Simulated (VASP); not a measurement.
Here is the system:

```
Cs
1.0
   -2.33198     2.33198     2.33198
    2.33198    -2.33198     2.33198
    2.33198     2.33198    -2.33198
Cs
1
Cartesian
  0.00000   0.00000   0.00000
```

The numbers are results of PBE GGA, VASP's PBE PAW potentials (set 64) (plane waves; VASP), not measurements. Settings: 500 eV cut-off, 11×11×11 Γ-centred mesh, first-order Methfessel-Paxton smearing of 0.10 eV, potentials Cs_sv.

Energy and stress use the plane-wave basis of the starting cell.

Problem. The ions, cell shape and volume at an external pressure of 5.0 GPa are relaxed. Give the cell that the relaxation ends in.

Solution. 
```
Cs
1.0
   -2.31086     2.31086     2.31086
    2.31086    -2.31086     2.31086
    2.31086     2.31086    -2.31086
Cs
1
Direct
  0.00000   0.00000   0.00000
```
Space group Im-3m (229), at a tolerance of 0.03 Å.

Problem. How do energy and volume change from the first to the last step?

Solution. The energy (σ→0) changes by +41.6 meV/atom and the volume by -2.7 %, in 3 ionic steps. The run stops at 5.05 GPa, slightly past the target, so the last cell is a little too small.

The crystal is Cs held in the bcc structure, which is hypothetical here: real caesium has left bcc for other phases well below 5 GPa. The starting cell is already compressed, at 4.84 GPa. Symmetry was kept, so distortions that lower it aren't found.
